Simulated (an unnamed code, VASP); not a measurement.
# Te2Mo: VASP beside the unnamed code, part 2 of 2

Aim: how closely do two programs agree when they are given the same cell, functional and k mesh? The cell is taken from a series of runs on this material, whose earlier steps may have relaxed, scaled, displaced or heated it; both programs get it as it stands.

VASP 6.6.1 and the unnamed code.

So far: The structure; VASP: zone-centre phonons, PBEsol, pair 1.

**3. The unnamed code: zone-centre phonons, PBEsol, pair 1**

Level of this step: the unnamed code beside VASP: Kohn-Sham DFT, plane waves, PBEsol (unnamed code).

The unnamed code runs on its PAW soft_1 files.

The same cell, functional and mesh now go to the unnamed code, which takes its cutoff from its data sets.

input.yaml reads:

```yaml
crystal:
  lattice:
    - [3.6306151308, 0.0, 0.0]
    - [-1.8153075654, 3.1442049346, 0.0]
    - [0.0, 0.0, 31.0]
  atoms:
    - { symbol: Mo, position: [0.3333333333, 0.6666666667, 0.3225806452] }
    - { symbol: Te, position: [0.6666666667, 0.3333333333, 0.3791090812] }
    - { symbol: Te, position: [0.6666666667, 0.3333333333, 0.2660522092] }
  periodic: [true, true, false]
kpoints:
  mp_grid: { grid: [9, 9, 1] }
hamiltonian:
  xc: pbesol
  pseudopotentials: { kind: paw, paw: { folder: soft_1 }, xc_functional: pbe }
scf:
  occupations: { method: fixed }
output:
  eigenvalues: true
phonons:
  method: dfpt
```

Command:

```sh
dft run input.yaml --threads 4 --pin off --max-ram 16384MiB --backend cpu --events-out ev --progress --plain --runs-dir out
```

Numbers of over 12 decimals in the logs are rounded to 6 here.

Output:

```text
Warning: crystal.symmetry: narrowed to the stabiliser of the run's FFT grids — unitary ops 12 → 6. A phonons.method: dfpt run fills in the rows of the dynamical matrix that it does not solve by its symmetry operations, which is exact only for operations that map its FFT grids onto themselves: filled in by any other, the frequencies could depend on the order in which like atoms are typed, or, by more than the grids' own error, on where the crystal sits among the grids' points. Excluded: 6 operations. The run can therefore solve more perturbations, solve them on more k-points, or both, and cost more. [rest of the remark cut]
Engine: dft, aarch64-unknown-linux-gnu
Pseudopotentials: kind: paw
Pseudopotential: Mo, paw, valence charge 14, recommended cutoff 420 eV (normal), soft_1/Mo.paw
Pseudopotential: Te, paw, valence charge 16, recommended cutoff 420 eV (normal), soft_1/Te.paw
Functional definition: PBEsol
  exchange = pbesol_x
  correlation = pbesol_c
Crystal: 3 atoms, lattice volume = 353.877 Å³
Basis set: ecut = 420 eV, 6775 PW (Γ), exchange–correlation on 50×50×432 points (8 copies of the dense FFT grid, shifted against one another)
Bands: 28, of which v1, the nominal top of the filled ones, is band 23 counted from 1 (22 counted from 0)
Symmetry: 12 space group operations
k-points: 25 of 81 (irreducible under 2 space group operations, time reversal used)
Non-local potential: Mo, projectors of the file, l = 0: 3, l = 1: 2, l = 2: 2, l = 3: 1
Non-local potential: Te, projectors of the file, l = 0: 2, l = 1: 2, l = 2: 2, l = 3: 1
PAW form: soft (Blöchl's): semilocal exchange-correlation on the pseudo side does not see the compensation charge
PAW frozen core: Mo, regenerated for the run's functional, and the local potential with it (the file was generated under x = pbe(κ = 0.804, μ = 0.219515), c = pbe(β = 0.066725))
PAW frozen core: Te, regenerated for the run's functional, and the local potential with it (the file was generated under x = pbe(κ = 0.804, μ = 0.219515), c = pbe(β = 0.066725))
PAW one-centre angular grid: Mo, 590 points (default); XC on 64 Gauss nodes
PAW one-centre angular grid: Te, 590 points (default); XC on 64 Gauss nodes
Initial density: superposition of atomic densities (neutral atoms: chi_scale 0, normalization atom)
Initial wavefunctions: pseudopotential atomic-orbital guess
Functional: x = pbesol(κ = 0.804, μ = 0.123457), c = pbesol(β = 0.046)
SCF iter   1: F=—  HF=-18702.148285 eV  |F-HF|=—  |Δ(HF+E_count)|=         —  Δρ=2.48e-2  dr2=3.07e0  ethr=3.10e-3  ⟨swp⟩=7.4  Hψ=3513  notcnv=0  defer=72
preconditioner: auto → Resta (q_TF=auto, 1.942 Å⁻¹)  ε∞=2.2  [insulator: Δε(μ)=0.882 eV  Ē_g=7.576 eV  n_scr=18 (ndim 8)  ℏωp=8.4 eV  f_vac=0.748  ε∞_Penn≈2.2  vacuum switching on, ρ_ref=4.2e-3 e/Å³]
SCF iter   2: F=—  HF=-18701.886215 eV  |F-HF|=—  |Δ(HF+E_count)|=   2.62e-1  Δρ=1.86e-2  dr2=4.22e0  ethr=3.10e-3  ⟨swp⟩=4.1  Hψ=1874  notcnv=0  defer=74
SCF iter   3: F=—  HF=-18701.453739 eV  |F-HF|=—  |Δ(HF+E_count)|=   4.32e-1  Δρ=9.37e-3  dr2=4.39e-1  ethr=3.10e-3  ⟨swp⟩=4.1  Hψ=1320  notcnv=0  defer=72
SCF iter   4: F=—  HF=-18701.382364 eV  |F-HF|=—  |Δ(HF+E_count)|=   7.14e-2  Δρ=2.78e-3  dr2=2.09e-2  ethr=9.53e-4  ⟨swp⟩=2.9  Hψ=1205  notcnv=0  defer=75
SCF iter   5: F=—  HF=-18701.377230 eV  |F-HF|=—  |Δ(HF+E_count)|=   5.13e-3  Δρ=5.94e-4  dr2=1.35e-3  ethr=4.54e-5  ⟨swp⟩=3.7  Hψ=1330  notcnv=0  defer=75
SCF iter   6: F=—  HF=-18701.377228 eV  |F-HF|=—  |Δ(HF+E_count)|=   1.72e-6  Δρ=1.23e-4  dr2=7.35e-5  ethr=2.95e-6  ⟨swp⟩=3.3  Hψ=1423  notcnv=0  defer=75
SCF iter   7: F=—  HF=-18701.377248 eV  |F-HF|=—  |Δ(HF+E_count)|=   1.97e-5  Δρ=1.71e-5  dr2=1.44e-6  ethr=1.60e-7  ⟨swp⟩=3.8  Hψ=1307  notcnv=0  defer=75
SCF iter   8: F=—  HF=-18701.377335 eV  |F-HF|=—  |Δ(HF+E_count)|=   8.72e-5  Δρ=6.55e-6  dr2=1.88e-7  ethr=3.13e-9  ⟨swp⟩=3.2  Hψ=1468  notcnv=0  defer=75
SCF iter   9: F=—  HF=-18701.377335 eV  |F-HF|=—  |Δ(HF+E_count)|=   1.72e-7  Δρ=2.47e-6  dr2=3.42e-8  ethr=4.09e-10  ⟨swp⟩=3.0  Hψ=1388  notcnv=0  defer=75
SCF iter  10: F=—  HF=-18701.377335 eV  |F-HF|=—  |Δ(HF+E_count)|=   1.38e-9  Δρ=3.06e-7  dr2=4.72e-10  ethr=7.43e-11  ⟨swp⟩=3.9  Hψ=1523  notcnv=0  defer=74
SCF iter  11: F=-18701.377335 eV  HF=-18701.377335 eV  |F-HF|=1.46e-11  |Δ(HF+E_count)|=  7.09e-10  Δρ=8.58e-8  dr2=3.71e-11  ethr=1.00e-12  ⟨swp⟩=29.1  Hψ=7873  notcnv=0
SCF 1 converged in 11 iterations: F = -18701.377335 eV  dr2 = 3.71e-11
  greatest PAW one-centre occupation: 0.998 electrons in one spin orbital (limit 2), on the Mo atom at site 0 (counted from 0), in its partial waves of l = 0
DFPT response loops at Γ: preconditioner auto → none (the input reference at scf.mixing.eps_inf says where Resta's filter doesn't serve); β = 0.50; Broyden in place of MSR1
SCF converged after 11 iterations
Free energy (F): -18701.377335 eV
Harris-Foulkes:  -18701.377335 eV  (|F-HF|=1.46e-11)
Internal energy: -18701.377335 eV  (E = F + TS)
E sigma→0 (E₀):  -18701.377335 eV
Fermi energy:    -5.108519 eV
--- Per-component energies (eV) ---
  E_band       = -1365.100319
  E_kinetic    = 766.286473
  E_local      = -104140.903831  (includes V_loc(G=0)·N_el)
  E_nonlocal   = 289.018372
  E_hartree    = 51548.972535
  E_xc         = -417.113213
  E_vxc        = -421.532107  (∫ρ·V_xc dr)
  E_paw        = -12343.158668  (= ΣΔE_a)
  E_vpaw       = -955.914088  (= ΣTr[D̂ρ^β])
  E_aug_tail   = 0.000213  (compensation charges beyond the density's cutoff)
  E_ewald      = 45594.561862
  E_core_change = 0.958922  (= ΣΔE_core)
  E_smearing   = -0.000000  (= −TS)
  E_closure    = -0.000000  (closes the sum)
  Σ components = -18701.377335   (vs F -18701.377335, Δ=0.00e0)
--- Band table (eV; the first three rows and the last of 25) ---
  k-point 0: bands = [... 19 lower, -6.4007, -6.0849, -6.0849, -5.2416, -2.1762, -2.1762, -1.8578, -1.8578, ... 1 higher]
  k-point 1: bands = [... 19 lower, -6.7850, -6.2898, -5.7704, -5.3028, -2.7027, -2.5924, -2.1820, -2.0160, ... 1 higher]
  k-point 2: bands = [... 19 lower, -6.7308, -6.4407, -5.8823, -5.6023, -3.3631, -2.9418, -2.8393, -1.7135, ... 1 higher]
  k-point 24: bands = [... 19 lower, -7.7096, -7.2335, -6.0692, -5.5451, -3.6203, -3.5746, -2.8981, -1.5111, ... 1 higher]
--- Phonons (Γ-DFPT): 6 representative perturbations + reference, on 25 of 81 k-points (Σ response iterations 25) ---
  ASR residual: 4.242e-4 → 0.000e0 eV/Å²; symmetrization residual: 8.822e-5 eV/Å²
  The last average, over the group as it would stand without the narrowing to the FFT grids, took up to 2.308e-5 eV/Å² of the zone centre's force constants
  ASR residual per site (eV/Å²): 4.24e-4 6.63e-5 1.12e-4
  Γ frequencies (cm⁻¹): 0.00 0.00 0.00 115.39 115.39 172.52 230.38 230.38 287.57
  non-analytic LO–TO correction: not included (Born effective charges unavailable; polar crystals: no LO–TO splitting at Γ)
```

It took 61 s on 4 threads of Arm Neoverse V1, shared host; peak memory 1.3 GiB.

The column dr2 measures how far the density is from self-consistency, as an energy; F and HF (Harris–Foulkes) agree once it is small.

**4. Differences**

Known differences besides the potentials themselves: fixed occupations in the unnamed code, narrow Gaussian smearing in VASP; the unnamed code cuts the interaction across the vacuum, VASP repeats the sheet without a dipole correction; the data sets hold 46 valence electrons in the unnamed code (on its PAW soft_1 files) and 26 in VASP; the cutoff is 420 eV in the unnamed code and 500 eV in VASP; the unnamed code makes its cores anew for this functional, VASP keeps those of its PBE data sets. Total energies have different zeros and are not compared.

Both answers:

| quantity | unnamed code | VASP | difference |
| --- | --- | --- | --- |
| optical mode 1 to 2 (cm⁻¹) | 115.4 | 115.5 | -0.11 % |
| optical mode 3 (cm⁻¹) | 172.5 | 173.3 | -0.43 % |
| optical mode 4 to 5 (cm⁻¹) | 230.4 | 230.5 | -0.03 % |
| optical mode 6 (cm⁻¹) | 287.6 | 288.4 | -0.27 % |

Modes are paired by rising frequency, not by their patterns, so a pair may set unlike modes beside each other; they are those without the splitting of longitudinal modes. Where the cell holds vacuum, a pressure given here is an average over it and none of the material.

**5. VASP: zone-centre phonons, PBEsol, pair 2**

Second derivatives magnify differences that forces hide, and they need a tight electronic threshold.

INCAR reads:

```
SYSTEM = Te2Mo
PREC = Accurate
ENCUT = 500
EDIFF = 1E-08
NELM = 120
ISMEAR = 0
SIGMA = 0.01
LREAL = .FALSE.
ALGO = Normal
GGA = PS
NBANDS = 19
LASPH = .TRUE.
LORBIT = 11
LWAVE = .FALSE.
LCHARG = .FALSE.
ISIF = 2
IBRION = 8
GGA_COMPAT = .FALSE.
EFERMI = MIDGAP
NELMDL = -8
KPAR = 2
```

POSCAR reads:

```
Te2Mo
1.0
    3.6655248917      0.0000000000      0.0000000000
   -1.8327624458      3.1744376744      0.0000000000
    0.0000000000      0.0000000000     31.0000000000
Mo Te
1 2
Direct
    0.3333333333      0.6666666667      0.3225806452
    0.6666666666      0.3333333334      0.3787314982
    0.6666666666      0.3333333334      0.2664297922
```

KPOINTS reads:

```
Automatic mesh
0
Gamma
9 9 1
0 0 0
```

Potentials, in the order of the species: Mo_sv and Te (PBE family, release 64).

Command:

```sh
mpirun -np 2 vasp_std
```

Output:

```text
[banner, memory and clock lines left out]
running    2 mpi-ranks, on    1 nodes
[...]
[... a notice as in an earlier step ...]

 LDA part: xc-table for (Slater+PW92), standard interpolation
 POSCAR, INCAR and KPOINTS ok, starting setup
[...]
entering main loop
       N       E                     dE             d eps       ncg     rms          rms(c)
DAV:   1     0.124526784461E+03    0.12453E+03   -0.11598E+04   648   0.942E+02
DAV:   2    -0.896006566090E+01   -0.13349E+03   -0.13106E+03   664   0.181E+02
DAV:   3    -0.200165630455E+02   -0.11056E+02   -0.10973E+02   637   0.463E+01
DAV:   4    -0.202527154790E+02   -0.23615E+00   -0.23482E+00   651   0.708E+00
[...]
DAV:  29    -0.194493951225E+02   -0.20503E-07    0.33109E-09   314   0.345E-05    0.499E-05
DAV:  30    -0.194493951358E+02   -0.13299E-07    0.32843E-09   278   0.378E-05    0.511E-06
DAV:  31    -0.194493951376E+02   -0.18922E-08    0.33579E-09   291   0.126E-05
   1 F= -.19449395E+02 E0= -.19449395E+02  d E =0.000000E+00
[...]
RMM:  10    -0.390788037376E-01    0.61506E-07    0.65279E-09  3012   0.688E-05    0.286E-05
RMM:  11    -0.390787840950E-01    0.19643E-07   -0.30834E-08  2781   0.213E-05    0.743E-06
RMM:  12    -0.390787790039E-01    0.50912E-08   -0.14507E-08  2985   0.855E-06    0.237E-06
 first order change of Fermi-energy   0.17401E-03
 force on displaced ion       2 direction 1 :  -6.393  -0.000   0.000
 Linear response progress:
  Degree of freedom:   4/  4
       N       E                     dE             d eps       ncg     rms          rms(c)
RMM:   1    -0.861371848405E-01   -0.86137E-01    0.21583E-02  1099   0.104E+00
RMM:   2    -0.819418446792E-01    0.41953E-02   -0.56947E-03   775   0.332E-01    0.168E-01
RMM:   3    -0.818172539042E-01    0.12459E-03   -0.95815E-04   723   0.164E-01    0.157E-01
RMM:   4    -0.817570324879E-01    0.60221E-04   -0.14490E-04   709   0.704E-02    0.108E-01
[...]
RMM:  19    -0.817753558982E-01   -0.37784E-08   -0.11387E-07   846   0.219E-05    0.379E-05
RMM:  20    -0.817753817512E-01   -0.25853E-07    0.15953E-09   838   0.273E-05    0.136E-05
RMM:  21    -0.817753881271E-01   -0.63759E-08   -0.19824E-08   807   0.117E-05    0.394E-06
 first order change of Fermi-energy   0.14098E+01
 force on displaced ion       2 direction 3 :   0.000   0.000 -12.252
 Linear response finished
```

From OUTCAR (step 5):

```text
  Total       -3.2822213     -3.2822213      0.1001298     -0.0000000      0.0000000      0.0000000
  in kB      -14.5785313    -14.5785313      0.4447430     -0.0000000      0.0000000      0.0000000
  external PRESSURE =      -9.5707732 kB  Pullay stress =       0.0000000 kB

 POSITION                                       TOTAL-FORCE (eV/Angst)
 -----------------------------------------------------------------------------------
     -0.00000      2.11629     10.00000         0.000000      0.000000      0.000000
      1.83276      1.05815     11.74068         0.000000      0.000000      0.031141
      1.83276      1.05815      8.25932        -0.000000      0.000000     -0.031141
 -----------------------------------------------------------------------------------
    total drift:                                0.000001     -0.000000     -0.000010

[... 1 part as in an earlier step ...]

[... 1 further part left out ...]
```

**6. The unnamed code: zone-centre phonons, PBEsol, pair 2**

The same cell, functional and mesh now go to the unnamed code, which takes its cutoff from its data sets.

The cell is taken from a series of runs on this material, whose earlier steps may have relaxed, scaled, displaced or heated it; both programs get it as it stands.

input.yaml, the sections that differ from step 3:

```yaml
crystal:
  lattice:
    - [3.6655248917, 0.0, 0.0]
    - [-1.8327624458, 3.1744376744, 0.0]
    - [0.0, 0.0, 31.0]
  atoms:
    - { symbol: Mo, position: [0.3333333333, 0.6666666667, 0.3225806452] }
    - { symbol: Te, position: [0.6666666667, 0.3333333333, 0.3787314982] }
    - { symbol: Te, position: [0.6666666667, 0.3333333333, 0.2664297922] }
  periodic: [true, true, false]
# kpoints, hamiltonian, scf, output, phonons: as in step 3
```

Command:

```sh
dft run input.yaml --threads 4 --pin off --max-ram 16384MiB --backend cpu --events-out ev --progress --plain --runs-dir out
```

Output:

```text
[...]
Crystal: 3 atoms, lattice volume = 360.715 Å³
Basis set: ecut = 420 eV, 6991 PW (Γ), exchange–correlation on 50×50×432 points (8 copies of the dense FFT grid, shifted against one another)
Bands: 28, of which v1, the nominal top of the filled ones, is band 23 counted from 1 (22 counted from 0)
Symmetry: 12 space group operations
[...]
k-point 2: bands = [... 19 lower, -6.7827, -6.5361, -5.8521, -5.5853, -3.3848, -3.0035, -2.9259, -1.8127, ... 1 higher]
  k-point 24: bands = [... 19 lower, -7.6830, -7.2416, -6.0483, -5.5961, -3.7163, -3.6117, -2.9274, -1.5750, ... 1 higher]
[...]
ASR residual: 1.165e-4 → 0.000e0 eV/Å²; symmetrization residual: 6.145e-5 eV/Å²
[...]
ASR residual per site (eV/Å²): 1.16e-4 5.57e-5 3.92e-5
  Γ frequencies (cm⁻¹): 0.00 0.00 0.00 114.31 114.31 172.26 227.55 227.55 284.80
[...]
[key lines of the parts left out:]
SCF converged after 11 iterations
Free energy (F): -18701.319629 eV
Fermi energy:    -5.158053 eV
```

Elapsed: 61 s, on 4 threads of Arm Neoverse V1, shared host; peak memory 1.3 GiB.

**7. Differences**

What differs besides the data sets and the points named for the pairs above, as far as they apply: the data sets hold 46 valence electrons in the unnamed code (on its PAW soft_1 files) and 26 in VASP. Total energies have different zeros and are not compared.

The two programs side by side:

| quantity | unnamed code | VASP | difference |
| --- | --- | --- | --- |
| optical mode 1 to 2 (cm⁻¹) | 114.3 | 114.4 | -0.11 % |
| optical mode 3 (cm⁻¹) | 172.3 | 173.0 | -0.43 % |
| optical mode 4 to 5 (cm⁻¹) | 227.6 | 227.6 | -0.01 % |
| optical mode 6 (cm⁻¹) | 284.8 | 285.5 | -0.26 % |

Modes are paired by rising frequency, not by their patterns, so a pair may set unlike modes beside each other; they are those without the splitting of longitudinal modes. Where the cell holds vacuum, a pressure given here is an average over it and none of the material.

**8. Summary of results**

| Item | Value |
| --- | --- |
| r.m.s. difference of the optical zone-centre modes, each program's sorted by frequency (zone-centre phonons, PBEsol, pair 1) | 0.45 cm⁻¹ |
| r.m.s. difference of the optical zone-centre modes, each program's sorted by frequency (zone-centre phonons, PBEsol, pair 2) | 0.44 cm⁻¹ |

The r.m.s. difference of the optical zone-centre modes, each program's sorted by frequency is 0.45 cm⁻¹ (zone-centre phonons, PBEsol, pair 1). The data sets hold unlike numbers of valence electrons (46 in the unnamed code and 26 in VASP), so part of the differences may come from the potentials. Such differences can come from data sets, numerical settings and the points named under the comparisons, not from the functional's error against experiment.

[Lines on the potential files, build, host, timing and source positions are cut from VASP's logs without a mark.]

[Logs are printed without paths, hosts, clocks, repeated set-up lines and the standing remarks that a program may print on its own settings, such as how far it seeks lower states.]

[Hosts, paths, dates, database ids (printed as entryN), source tags and the programs' standing remarks are cut or masked in the printed files.]

[VASP runs that did not converge can be left out without a line of their own.]
